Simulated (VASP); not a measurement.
**A VASP 6.6.1 single-point calculation on CaTiO₃**

INCAR

```
NSW = 0
LASPH = .TRUE.
EDIFF = 1E-7
LCHARG = .FALSE.
NELM = 68
ISIF = 2
ISMEAR = -1
ENCUT = 520
GGA = PE
LREAL = .FALSE.
NBANDS = 28
IBRION = -1
NELECT = 39.5
LWAVE = .FALSE.
SIGMA = 0.02
PREC = Accurate
```

KPOINTS

```
KPOINTS created by Atomic Simulation Environment
0
Gamma
6 6 6
0 0 0
```

POSCAR

```
Ca Ti O
 1.0000000000000000
     3.8520182937000000    0.0000000000000000    0.0000000000000000
     0.0000000000000000    3.8520182937000000    0.0000000000000000
     0.0000000000000000    0.0000000000000000    3.8905384766000002
 Ca  Ti  O
   1   1   3
Cartesian
  0.0000000000000000  0.0000000000000000  0.0000000000000000
  1.9260091468500000  1.9260091468500000  1.9452692383000001
  1.9260091468500000  1.9260091468500000  0.0000000000000000
  1.9260091468500000  0.0000000000000000  1.9452692383000001
  0.0000000000000000  1.9260091468500000  1.9452692383000001
```

The recommended PBE PAW datasets give the neutral cell 40 valence electrons.

Command

```
mpirun -np 1 vasp_std
```

Q: Predict the outcome of this run.

A: It converged. Results: pressure -8.5 GPa.

OSZICAR

```
N       E                     dE             d eps       ncg     rms          rms(c)
DAV:   1     0.475319614018E+03    0.47532E+03   -0.20153E+04  2240   0.155E+03
DAV:   2     0.442900691881E+01   -0.47089E+03   -0.45072E+03  2532   0.464E+02
DAV:   3    -0.477992581626E+02   -0.52228E+02   -0.51622E+02  3224   0.149E+02
DAV:   4    -0.504617975743E+02   -0.26625E+01   -0.26331E+01  3336   0.299E+01
DAV:   5    -0.505331603869E+02   -0.71363E-01   -0.71332E-01  3120   0.454E+00    0.237E+01
DAV:   6    -0.419348989106E+02    0.85983E+01   -0.43639E+01  2856   0.627E+01    0.726E+00
DAV:   7    -0.421491430949E+02   -0.21424E+00   -0.56538E+00  2812   0.164E+01    0.608E+00
DAV:   8    -0.421391954834E+02    0.99476E-02   -0.72418E-01  2964   0.728E+00    0.147E+00
DAV:   9    -0.421436856729E+02   -0.44902E-02   -0.13487E-01  2940   0.280E+00    0.902E-01
DAV:  10    -0.421413056754E+02    0.23800E-02   -0.43118E-02  3148   0.107E+00    0.823E-01
DAV:  11    -0.421373108776E+02    0.39948E-02   -0.41161E-02  2820   0.135E+00    0.278E-01
DAV:  12    -0.421369589317E+02    0.35195E-03   -0.16961E-02  3112   0.827E-01    0.220E-01
DAV:  13    -0.421363583877E+02    0.60054E-03   -0.18771E-03  2748   0.407E-01    0.598E-02
DAV:  14    -0.421363510269E+02    0.73607E-05   -0.61857E-04  2956   0.129E-01    0.364E-02
DAV:  15    -0.421363411054E+02    0.99215E-05   -0.83630E-05  2784   0.792E-02    0.413E-03
DAV:  16    -0.421363420821E+02   -0.97670E-06   -0.77628E-06  3232   0.149E-02    0.660E-03
DAV:  17    -0.421363416240E+02    0.45811E-06   -0.15826E-06  2892   0.112E-02    0.353E-03
DAV:  18    -0.421363414741E+02    0.14993E-06   -0.90481E-07  2732   0.701E-03    0.239E-03
DAV:  19    -0.421363414690E+02    0.51114E-08   -0.42527E-08  1540   0.185E-03
   1 F= -.42136341E+02 E0= -.42132871E+02  d E =-.694070E-02
```

Standard output (part)

```
POSCAR found type information on POSCAR CaTiO
 POSCAR found :  3 types and       5 ions
 LDA part: xc-table for (Slater+PW92), standard interpolation
 POSCAR, INCAR and KPOINTS ok, starting setup
 WAVECAR not read
 entering main loop
 the old and the new charge density differ
    0.237E+01
```

The cell is charged and sits in a uniform background.

On sound settings PBE gives a gap of 1.87 eV on its mesh and a pressure of 3.0 GPa for the intended cell.

The VASP run behind this (5 atoms in its input) took 73 s (wall time) on one MPI rank of Intel Xeon Platinum 8488C. The host was shared with other jobs, which can slow a run.
